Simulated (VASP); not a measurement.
**SnGeTe3: single point with r2SCAN**

The system is SnGeTe3.

```
Sn Ge Te
1.0
     2.08639    1.20458   10.31701
    -2.08639    1.20458   10.31701
     0.00000   -2.40916   10.31701
Sn Ge Te
1 1 3
Cartesian
  0.0000 0.0000 12.2227
  0.0000 0.0000 18.6000
  0.0000 0.0000 24.2837
  0.0000 0.0000 6.7897
  0.0000 0.0000 0.0163
```

The cell was built by a generator and needn't be a form met in nature.

```
Program             : VASP 6.6.1
Task                : single point
Functional          : r2SCAN
Potentials or basis : VASP PAW PBE potentials, release 64 (Sn_d, Ge_d, Te)
Cutoff              : 520 eV
k mesh              : 8 × 8 × 8
Occupations         : gaussian, width 0.1 eV
Spin                : no spin polarisation
```

| Property | Result |
| --- | --- |
| Pressure | -1.0 GPa |
| Largest force | 0.262 eV/Å |
| Band gap on the k mesh | none (metal or under the smearing width) |

Forces on the atoms (eV/Å):
```
Sn   0.000  0.000  0.007
Ge   0.000  0.000 -0.151
Te   0.000  0.000 -0.262
Te   0.000  0.000  0.220
Te   0.000  0.000  0.187
```

Stress tensor (GPa, compression positive):
```
-0.99  0.00  0.00
 0.00 -0.99  0.00
 0.00  0.00 -1.08
```

Levels at points of the mesh, in eV from the Fermi level:
```
           k point  band 21  band 22  band 23  band 24  band 25  band 26
(0.00, 0.00, 0.00)    -0.85    -0.68    -0.68     1.02     1.97     1.97
(0.50, 0.00, 0.00)    -2.43    -1.77    -0.92     0.15     1.91     2.55
(0.50, 0.50, 0.00)    -1.44    -1.32    -1.21    -0.32     2.10     2.29
(0.50, 0.50, 0.50)    -0.78    -0.78     0.03     0.76     2.06     2.15
```

It took 40 min on 4 MPI ranks on Intel(R) Xeon(R) Platinum 8488C (Sapphire Rapids) (shared host), peak memory 1.3 GiB a rank.

Caveat: the PAW data sets were made with another functional, which shifts forces and pressure a little. Spin-orbit coupling is left out, which matters for the levels of Te.
